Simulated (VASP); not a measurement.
# GdIr3 (Pm-3m) in VASP: notebook

GdIr3 is run at these levels: PBEsol; tasks: single point.

Program: VASP 6.6.1. These are calculated values, not measurements. Logs are shortened: lines on timing, memory, paths and dates and some standing lists are left out, and cuts for length are marked.

### Step 1. The cell of the first run

Symmetry: Pm-3m, No. 221, cubic system. The conventional cell has a = 4.151 Å, b = 4.151 Å, c = 4.151 Å, α = 90.00°, β = 90.00°, γ = 90.00°. Within 3.9 Å of Gd (site symmetry m-3m) lie 12 Ir at 2.94 Å. Ir (site symmetry 4/mmm) has 4 Gd at 2.94 Å and 8 Ir at 2.94 Å within 3.9 Å.

### Step 2. Single point, PBEsol, collinear spin, ferromagnetic start

INCAR reads:

```
PREC = Accurate
ENCUT = 520
EDIFF = 1E-6
ISMEAR = 0
SIGMA = 0.05
LREAL = False
LASPH = True
NELM = 150
ALGO = Normal
ISIF = 2
LWAVE = False
LCHARG = True
ISPIN = 2
MAGMOM = 7 0 0 0
LORBIT = 11
LMAXMIX = 6
GGA = PS
LELF = True
LVHAR = True
NBANDS = 34
```

KPOINTS reads:

```
regular mesh
0
Gamma
  8 8 8
```

POSCAR reads:

```
GdIr3
1.0
    4.1512890949      0.0000000000      0.0000000000
    0.0000000000      4.1512890949      0.0000000000
    0.0000000000      0.0000000000      4.1512890949
Gd Ir
1 3
Direct
    0.0000000000      0.0000000000      0.0000000000
    0.0000000000      0.5000000000      0.5000000000
    0.5000000000      0.5000000000      0.0000000000
    0.5000000000      0.0000000000      0.5000000000
```

Potentials or basis: VASP PAW PBE potentials, release 64 (Gd, Ir).

Launch:

```bash
> cat potpaw_PBE.64/Gd/POTCAR potpaw_PBE.64/Ir/POTCAR > POTCAR
> mpirun -np 1 vasp_std > vasp.out
```

OUTCAR:

```text
PREC = Accurate
   ENCUT = 520
   EDIFF = 1E-6
   ISMEAR = 0
   LREAL = False
   LASPH = True
   NELM = 150
   ISIF = 2
   ISPIN = 2
   LORBIT = 11
   GGA = PS

 ion  position               nearest neighbor table
   1  0.000  0.000  0.000-   2 2.94   3 2.94   4 2.94   2 2.94   4 2.94   2 2.94   3 2.94   2 2.94
                             3 2.94   4 2.94   4 2.94   3 2.94
   2  0.000  0.500  0.500-   1 2.94   3 2.94   4 2.94   1 2.94   3 2.94   1 2.94   4 2.94   1 2.94
                             3 2.94   4 2.94   3 2.94   4 2.94
   3  0.500  0.500  0.000-   1 2.94   2 2.94   4 2.94   2 2.94   4 2.94   1 2.94   4 2.94   4 2.94
                             1 2.94   2 2.94   2 2.94   1 2.94
   4  0.500  0.000  0.500-   1 2.94   2 2.94   3 2.94   1 2.94   3 2.94   2 2.94   3 2.94   3 2.94
                             1 2.94   2 2.94   1 2.94   2 2.94

  LATTYP: Found a simple cubic cell.
 ALAT       =     4.1512890949

  Lattice vectors:

 A1 = (   4.1512890949,   0.0000000000,   0.0000000000)
 A2 = (   0.0000000000,   4.1512890949,   0.0000000000)
 A3 = (   0.0000000000,   0.0000000000,   4.1512890949)

Analysis of symmetry for initial positions (statically):
=====================================================================
 Subroutine PRICEL returns:
 Original cell was already a primitive cell.

 Routine SETGRP: Setting up the symmetry group for a
 simple cubic supercell.

 Subroutine GETGRP returns: Found 48 space group operations
 (whereof 48 operations were pure point group operations)
 out of a pool of 48 trial point group operations.

The static configuration has the point symmetry O_h .

Analysis of symmetry for dynamics (positions and initial velocities):
=====================================================================
 Subroutine PRICEL returns:
 Original cell was already a primitive cell.

 Routine SETGRP: Setting up the symmetry group for a
 simple cubic supercell.

 Subroutine GETGRP returns: Found 48 space group operations
 (whereof 48 operations were pure point group operations)
 out of a pool of 48 trial point group operations.

The dynamic configuration has the point symmetry O_h .

Analysis of structural, dynamic, and magnetic symmetry:
=====================================================================
 Subroutine PRICEL returns:
 Original cell was already a primitive cell.

 Routine SETGRP: Setting up the symmetry group for a
 simple cubic supercell.

 Subroutine GETGRP returns: Found 48 space group operations
 (whereof 48 operations were pure point group operations)
 out of a pool of 48 trial point group operations.

The overall configuration has the point symmetry O_h .

 Subroutine INISYM returns: Found 48 space group operations
 (whereof 48 operations are pure point group operations),
 and found     1 'primitive' translations

----------------------------------------------------------------------------------------

                                     Primitive cell

  volume of cell :      71.5400

  direct lattice vectors                    reciprocal lattice vectors
     4.151289095  0.000000000  0.000000000     0.240889029  0.000000000  0.000000000
     0.000000000  4.151289095  0.000000000     0.000000000  0.240889029  0.000000000
     0.000000000  0.000000000  4.151289095     0.000000000  0.000000000  0.240889029

  length of vectors
     4.151289095  4.151289095  4.151289095     0.240889029  0.240889029  0.240889029

  position of ions in fractional coordinates (direct lattice)
     0.000000000  0.000000000  0.000000000
     0.000000000  0.500000000  0.500000000
     0.500000000  0.500000000  0.000000000
     0.500000000  0.000000000  0.500000000

  ion indices of the primitive-cell ions
   primitive index   ion index
                 1           1
                 2           2
                 3           3
                 4           4

----------------------------------------------------------------------------------------

 KPOINTS: regular mesh

Automatic generation of k-mesh.
 Grid dimensions read from file:
 generate k-points for:    8    8    8

[... 22 lines left out ...]
  0.250000  0.000000  0.000000      6.000000
  0.375000  0.000000  0.000000      6.000000
  0.500000  0.000000  0.000000      3.000000
  0.125000  0.125000  0.000000     12.000000
[... 16 lines left out ...]
  0.375000  0.375000  0.125000     24.000000
  0.500000  0.375000  0.125000     24.000000
 [... further k-points ...]
   k-points           NKPTS =     35   k-points in BZ     NKDIM =     35   number of bands    NBANDS=     34
   number of dos      NEDOS =    301   number of ions     NIONS =      4
   total plane-waves  NPLWV =  32768
   dimension x,y,z NGX =    32 NGY =   32 NGZ =   32
   dimension x,y,z NGXF=    64 NGYF=   64 NGZF=   64
   ions per type =               1   3
   NGX,Y,Z   is equivalent  to a cutoff of  12.81, 12.81, 12.81 a.u.
   NGXF,Y,Z  is equivalent  to a cutoff of  25.63, 25.63, 25.63 a.u.
 SYSTEM =  unknown system
   PREC   = accura    normal or accurate (medium, high low for compatibility)
   ISTART =      0    job   : 0-new  1-cont  2-samecut
   ICHARG =      2    charge: 1-file 2-atom 10-const
   ISPIN  =      2    spin polarized calculation?
   LNONCOLLINEAR =      F non collinear calculations
   LSORBIT =      F    spin-orbit coupling
   LASPH  =      T    aspherical Exc in radial PAW
   ENCUT  =  520.0 eV  38.22 Ry    6.18 a.u.   7.72  7.72  7.72*2*pi/ulx,y,z
   NELM   =    150;   NELMIN=  2; NELMDL= -5     # of ELM steps
   EDIFF  = 0.1E-05   stopping-criterion for ELM
   LREAL  =      F    real-space projection
   EDIFFG = 0.1E-04   stopping-criterion for IOM
   NSW    =      0    number of steps for IOM
   IBRION =     -1    ionic relax: 0-MD 1-quasi-New 2-CG
   NFREE  =      0    steps in history (QN), initial steepest desc. (CG)
   ISIF   =      2    stress and relaxation
   ISYM   =      2    0-nonsym 1-usesym 2-fastsym
   POTIM  = 0.5000    time-step for ionic-motion
   TEBEG  =    0.0;   TEEND  =   0.0 temperature during run
   PSTRESS=    0.0 pullay stress
   NELECT =      45.0000    total number of electrons
   NUPDOWN=      -1.0000    fix difference up-down
   EMIN   =  10.00;   EMAX   =-10.00  energy-range for DOS
   EFERMI =   0.00;   METHOD = LEGACY
   ISMEAR =     0;   SIGMA  =   0.05  broadening in eV -4-tet -1-fermi 0-gaus
   EFERMI_NEDOS =   21; number of points for ismear=-14 and -15
   IALGO  =     38    algorithm
   IMIX   =      4    mixing-type and parameters
     AMIX     =   0.40;   BMIX     =  1.00
     AMIX_MAG =   1.60;   BMIX_MAG =  1.00
  volume/ion in A,a.u.               =      17.89       120.69
  Fermi-wavevector in a.u.,A,eV,Ry     =   1.402693  2.650706 26.770118  1.967548
  Thomas-Fermi vector in A             =   2.525429
   LORBIT       =     11    0 simple, 1 ext, 2 COOP (PROOUT), +10 PAW based schemes
   GGA     = PS    functional components
   LHFCALC =     F    Hartree Fock is set to
   AEXX    =    0.0000 exact exchange contribution
   IVDW    =     0    specifies the selected vdW correction
   LEPSILON=     F    determine dielectric tensor
   LRPA    =     F    only Hartree local field effects (RPA)
 spin polarized calculation
 Gauss-broadening in eV      SIGMA  =   0.05
  energy-cutoff  :      520.00
  volume of cell :       71.54
 maximum number of plane-waves:      1956
 NGX is ok and might be reduce to    32
   NGX = 15   NGY = 15   NGZ = 15

 number of electron      45.0000007 magnetization       6.9199400

 Free energy of the ion-electron system (eV)
  ---------------------------------------------------
  ext. energy  EPLUGINS =         0.00000000
  ---------------------------------------------------
  free energy    TOTEN  =       -42.43575587 eV

  energy without entropy =      -42.42943581  energy(sigma->0) =      -42.43259584

 E-fermi :   6.1454     XC(G=0): -12.8523

 val. band max:        6.1363612995   @ k =   0.3750   0.3750   0.0000
 cond. band min:       6.1465026037   @ k =   0.2500   0.2500   0.0000
 fundamental gap:      0.0101413041
 Fermi energy:         6.1453646399

 spin component 1

 k-point     1 :       0.0000    0.0000    0.0000
  band No.  band energies     occupation
      1     -37.1394      1.00000
      2     -14.6425      1.00000
      3     -14.6425      1.00000
      4     -14.6425      1.00000
      5      -1.6951      1.00000
      6       1.1010      1.00000
[... 877 lines left out ...]
     33      11.4580      0.00000
     34      13.4307      0.00000

 [... further k-points ...]

 spin component 2

 k-point     1 :       0.0000    0.0000    0.0000
  band No.  band energies     occupation
      1     -34.0653      1.00000
      2     -12.5008      1.00000
      3     -12.5008      1.00000
      4     -12.5008      1.00000
      5      -1.5888      1.00000
      6       1.1858      1.00000
[... 877 lines left out ...]
     33      12.3229      0.00000
     34      13.7509      0.00000

 [... further k-points ...]

------------------------ aborting loop because EDIFF is reached ----------------------------------------

  FORCE on cell =-STRESS in cart. coord.  units (eV):
  Direction    XX          YY          ZZ          XY          YZ          ZX
  --------------------------------------------------------------------------------------
  -------------------------------------------------------------------------------------
  Total       -8.0198734     -8.0198734     -8.0198734     -0.0000000     -0.0000000      0.0000000
  in kB     -179.6094410   -179.6094410   -179.6094410     -0.0000000     -0.0000000      0.0000000
  external PRESSURE =    -179.6094410 kB  Pullay stress =       0.0000000 kB

 VOLUME and BASIS-vectors are now :
 -----------------------------------------------------------------------------
  energy-cutoff  :      520.00
  volume of cell :       71.54
      direct lattice vectors                 reciprocal lattice vectors
     4.151289095  0.000000000  0.000000000     0.240889029  0.000000000  0.000000000
     0.000000000  4.151289095  0.000000000     0.000000000  0.240889029  0.000000000
     0.000000000  0.000000000  4.151289095     0.000000000  0.000000000  0.240889029

 POSITION                                       TOTAL-FORCE (eV/Angst)
 -----------------------------------------------------------------------------------
      0.00000      0.00000      0.00000         0.000000      0.000000      0.000000
      0.00000      2.07564      2.07564         0.000000      0.000000      0.000000
      2.07564      2.07564      0.00000         0.000000      0.000000      0.000000
      2.07564      0.00000      2.07564         0.000000      0.000000      0.000000
 -----------------------------------------------------------------------------------
    total drift:                                0.000000     -0.000000     -0.000000

  FREE ENERGIE OF THE ION-ELECTRON SYSTEM (eV)
  ---------------------------------------------------
  free  energy   TOTEN  =       -42.4357558725 eV

  energy  without entropy=      -42.4294358063  energy(sigma->0) =      -42.43259584

 total charge

# of ion       s       p       d       f       tot
--------------------------------------------------
    1        2.053   5.613   0.634   7.028  15.327
    2        0.643   0.431   6.956   0.000   8.031
    3        0.643   0.431   6.956   0.000   8.031
    4        0.643   0.431   6.956   0.000   8.031
--------------------------------------------------
tot          3.983   6.906  21.503   7.028  39.420

 magnetization (x)

# of ion       s       p       d       f       tot
--------------------------------------------------
    1        0.001  -0.064   0.063   6.768   6.769
    2       -0.003   0.008  -0.031   0.000  -0.026
    3       -0.003   0.008  -0.031   0.000  -0.026
    4       -0.003   0.008  -0.031   0.000  -0.026
--------------------------------------------------
tot         -0.008  -0.040  -0.031   6.768   6.690
```

It took 92 s on 1 thread of Intel Xeon 6975P-C (Granite Rapids), shared host; peak memory 0.3 GiB.

What came out:

```
Free energy                                           : -42.4358 eV
Pressure                                              : -18.0 GPa
Net moment                                            : 6.92 μB per cell
Site moments                                          : Gd +6.77; Ir -0.03 μB
Valence electrons inside the program's atomic spheres : Gd 15.33; Ir 8.03
```

Caveat: the PAW data sets were made with another functional, which shifts forces and pressure a little; spin-orbit coupling is left out, which moves the levels of the heavy elements; without U or exact exchange the f levels are misplaced, which can shift volumes.

(Part 1 of 2 ends here.)
